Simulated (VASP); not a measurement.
Computed with PBEsol GGA, VASP's PBE PAW potentials (set 64) (plane waves; VASP).

Input for VASP

**INCAR**
```
SYSTEM = NaNbO3
PREC = Accurate; ENCUT = 520; LREAL = .FALSE.
LASPH = .TRUE.; NBANDS = 69
EDIFF = 1E-7; NELM = 100; ALGO = Normal
LMAXMIX = 4
ISMEAR = 0; SIGMA = 0.01
GGA = PS
LWAVE = .FALSE.; LCHARG = .FALSE.; NEDOS = 1001
LOPTICS = .TRUE.; CSHIFT = 0.1
```

**KPOINTS**
```
Automatic mesh
0
Gamma
10 10 10
0 0 0
```

File POSCAR:
```
NaNbO3
3.9437030
  1.0000000826   0.0000000000   0.0000000000
  0.0000000000   1.0000000826   0.0000000000
  0.0000000000   0.0000000000   1.0000000826
Na Nb O
1 1 3
direct
  0.0000000000   0.0000000000   0.0000000000
  0.5000000000   0.5000000000   0.5000000000
  0.5000000000   0.5000000000   0.0000000000
  0.0000000000   0.5000000000   0.5000000000
  0.5000000000   0.0000000000   0.5000000000
```

POTCAR, in this order: Na_pv Nb_sv O (PBE.64 set). Program: vasp_std.

Output of the run:

File OUTCAR:
```
 ion  position               nearest neighbor table
   1  0.000  0.000  0.000-
   2  0.500  0.500  0.500-   3 1.97   4 1.97   5 1.97   3 1.97   5 1.97   4 1.97
   3  0.500  0.500  0.000-   2 1.97   2 1.97
   4  0.000  0.500  0.500-   2 1.97   2 1.97
   5  0.500  0.000  0.500-   2 1.97   2 1.97
  LATTYP: Found a simple cubic cell.
 ALAT       =     3.9437033259
 Subroutine PRICEL returns:
 Original cell was already a primitive cell.
 Subroutine GETGRP returns: Found 48 space group operations
The static configuration has the point symmetry O_h .
The dynamic configuration has the point symmetry O_h .
 Subroutine INISYM returns: Found 48 space group operations
 Subroutine IBZKPT returns following result:
 Found     56 irreducible k-points:

 Following reciprocal coordinates:
            Coordinates               Weight
  0.000000  0.000000  0.000000      1.000000
  0.100000  0.000000  0.000000      6.000000
  0.200000  0.000000  0.000000      6.000000
  0.300000  0.000000  0.000000      6.000000
  0.400000  0.000000  0.000000      6.000000
  0.500000  0.000000  0.000000      3.000000
  0.100000  0.100000  0.000000     12.000000
  0.200000  0.100000  0.000000     24.000000
  0.300000  0.100000  0.000000     24.000000
  0.400000  0.100000  0.000000     24.000000
  0.500000  0.100000  0.000000     12.000000
  0.200000  0.200000  0.000000     12.000000
  0.300000  0.200000  0.000000     24.000000
  0.400000  0.200000  0.000000     24.000000
  0.500000  0.200000  0.000000     12.000000
  0.300000  0.300000  0.000000     12.000000
  0.400000  0.300000  0.000000     24.000000
  0.500000  0.300000  0.000000     12.000000
  0.400000  0.400000  0.000000     12.000000
  0.500000  0.400000  0.000000     12.000000
  0.500000  0.500000  0.000000      3.000000
...
```

OSZICAR:
```
       N       E                     dE             d eps       ncg     rms          rms(c)
DAV:   1     0.395390776918E+03    0.39539E+03   -0.15355E+04  7989   0.618E+02
DAV:   2    -0.132130474213E+02   -0.40860E+03   -0.37459E+03  7920   0.233E+02
DAV:   3    -0.470095363169E+02   -0.33796E+02   -0.32759E+02 10246   0.653E+01
DAV:   4    -0.488671113118E+02   -0.18576E+01   -0.18327E+01 11600   0.117E+01
DAV:   5    -0.488905356854E+02   -0.23424E-01   -0.23418E-01  9483   0.128E+00    0.191E+01
DAV:   6    -0.410210166189E+02    0.78695E+01   -0.71319E+00 11708   0.177E+01    0.694E+00
DAV:   7    -0.407586127185E+02    0.26240E+00   -0.10814E+00  9681   0.424E+00    0.400E+00
DAV:   8    -0.407690973558E+02   -0.10485E-01   -0.31352E-01 10719   0.313E+00    0.252E+00
DAV:   9    -0.407062160626E+02    0.62881E-01   -0.43604E-02 10385   0.132E+00    0.890E-01
DAV:  10    -0.406976470616E+02    0.85690E-02   -0.75728E-03 11609   0.503E-01    0.194E-01
DAV:  11    -0.406971746049E+02    0.47246E-03   -0.13698E-03 11480   0.139E-01    0.625E-02
DAV:  12    -0.406972249044E+02   -0.50300E-04   -0.18091E-04  9603   0.705E-02    0.582E-02
DAV:  13    -0.406971828671E+02    0.42037E-04   -0.62943E-05 10737   0.470E-02    0.854E-03
DAV:  14    -0.406971830857E+02   -0.21857E-06   -0.63213E-06  9342   0.859E-03    0.551E-03
DAV:  15    -0.406971826235E+02    0.46213E-06   -0.86461E-07 11398   0.516E-03    0.999E-04
DAV:  16    -0.406971826103E+02    0.13197E-07   -0.67676E-08  6743   0.113E-03
   1 F= -.40697183E+02 E0= -.40697183E+02  d E =-.370820E-18
 imaginary and real dielectric function
```

### OUTCAR
```
------------------------ aborting loop because EDIFF is reached ----------------------------------------
  FORCE on cell =-STRESS in cart. coord.  units (eV):
  Direction    XX          YY          ZZ          XY          YZ          ZX
  --------------------------------------------------------------------------------------
  Total       -0.0796990     -0.0796990     -0.0796990      0.0000000      0.0000000      0.0000000
  in kB       -2.0818558     -2.0818558     -2.0818558      0.0000000      0.0000000      0.0000000
  external PRESSURE =      -2.0818558 kB  Pullay stress =       0.0000000 kB
  volume of cell :       61.34
      direct lattice vectors                 reciprocal lattice vectors
     3.943703326  0.000000000  0.000000000     0.253568770  0.000000000  0.000000000
     0.000000000  3.943703326  0.000000000     0.000000000  0.253568770  0.000000000
     0.000000000  0.000000000  3.943703326     0.000000000  0.000000000  0.253568770
 POSITION                                       TOTAL-FORCE (eV/Angst)
 -----------------------------------------------------------------------------------
      0.00000      0.00000      0.00000         0.000000      0.000000      0.000000
      1.97185      1.97185      1.97185         0.000000      0.000000      0.000000
      1.97185      1.97185      0.00000         0.000000      0.000000      0.000000
      0.00000      1.97185      1.97185         0.000000      0.000000      0.000000
      1.97185      0.00000      1.97185         0.000000      0.000000      0.000000
 -----------------------------------------------------------------------------------
    total drift:                                0.000000      0.000000     -0.000000
  FREE ENERGIE OF THE ION-ELECTRON SYSTEM (eV)
  ---------------------------------------------------
  free  energy   TOTEN  =       -40.6971826103 eV

  energy  without entropy=      -40.6971826103  energy(sigma->0) =      -40.69718261

 plasma frequency squared (from intraband transitions) (eV^2)
  --------------------------------------------------------------------------------------
       0.000      -0.000      -0.000
      -0.000       0.000      -0.000
      -0.000      -0.000       0.000

 plasma frequency squared (from interband transitions, int dw w eps(2)(w)) (eV^2)
  --------------------------------------------------------------------------------------
     603.138       0.000       0.000      -0.000      -0.000      -0.000
       0.000       0.000     603.138       0.000       0.000       0.000
      -0.000       0.000       0.000      -0.000     603.138       0.000
```
(Selected blocks of OUTCAR.)

File OUTCAR:
```
 val. band max:        3.4051844410   @ k =   0.5000   0.5000   0.5000

 cond. band min:       5.0274924265   @ k =   0.0000   0.0000   0.0000


 Fermi energy:         3.4614653020

 k-point     1 :       0.0000    0.0000    0.0000
  band No.  band energies     occupation
      1     -51.2710      2.00000
      2     -27.4190      2.00000
      3     -27.4190      2.00000
      4     -27.4190      2.00000
      5     -18.3254      2.00000
      6     -18.3254      2.00000
      7     -18.3254      2.00000
      8     -13.9544      2.00000
      9     -13.4177      2.00000
     10     -13.4177      2.00000
     11       0.8536      2.00000
     12       0.8536      2.00000
     13       0.8536      2.00000
     14       2.2750      2.00000
     15       2.2750      2.00000
     16       2.2750      2.00000
     17       2.6393      2.00000
     18       2.6393      2.00000
     19       2.6393      2.00000
     20       5.0275      0.00000
     21       5.0275      0.00000
     22       5.0275      0.00000
     23       8.1810      0.00000
     24       9.1966      0.00000
     25       9.1966      0.00000
     26      14.4191      0.00000
     27      14.4191      0.00000
     28      17.5224      0.00000
     29      17.5224      0.00000
     30      17.5224      0.00000
     31      19.3230      0.00000
     32      20.8331      0.00000
     33      20.8331      0.00000
     34      20.8331      0.00000
     35      24.8580      0.00000
     36      26.3325      0.00000
     37      26.3325      0.00000
     38      26.3325      0.00000
     39      26.9800      0.00000
     40      26.9800      0.00000
     41      26.9800      0.00000
     42      30.0353      0.00000
     43      30.0353      0.00000
     44      30.0353      0.00000
     45      31.0058      0.00000
     46      35.7639      0.00000
     47      35.7639      0.00000
     48      36.8274      0.00000
     49      36.8274      0.00000
     50      36.8274      0.00000
     51      38.6858      0.00000
...
```

The dielectric response may not be converged in the k-mesh; for small gaps it tends to come out too large.

The structure comes from a computed database's NaNbO3 entry (Pm-3m); how it stands against other phases isn't given here. It was relaxed first.
